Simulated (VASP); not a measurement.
Nb (space group Im-3m): computed properties

Computed with PBEsol GGA, VASP's PBE PAW potentials (set 64) (plane waves; VASP 6.6.1).

```
Item                                                                                                   Result
----------------------------------  -------------------------------------------------------------------------
space group                                                                                       Im-3m (229)
cell                                a = 3.267 Å, b = 3.267 Å, c = 3.267 Å, α = 90.00°, β = 90.00°, γ = 90.00°
volume per atom                                                                                 17.43 Å³/atom
band gap (over mesh and band path)                                   none (metal, semimetal or under 0.01 eV)
band gap with spin-orbit coupling                                                             none (metallic)
density                                                                                            8.85 g/cm³
C11                                                                                                   259 GPa
C12                                                                                                   138 GPa
C44                                                                                                  -5.1 GPa
```

```
CELL_PARAMETERS angstrom
     -1.63326     1.63326     1.63326
      1.63326    -1.63326     1.63326
      1.63326     1.63326    -1.63326
ATOMIC_POSITIONS crystal
  Nb 0.00000 0.00000 0.00000
```

Finite-difference elastic constants of metals are sensitive to mesh and smearing; shear constants can be off by tens of GPa. The negative C44 here isn't a real instability: bcc Nb is mechanically stable, and its true C44 is positive.

The structure comes from a measured Nb entry (Im-3m) of the Crystallography Open Database, whose conditions weren't checked. It was relaxed first. Symmetry was kept, so distortions that lower it aren't found.
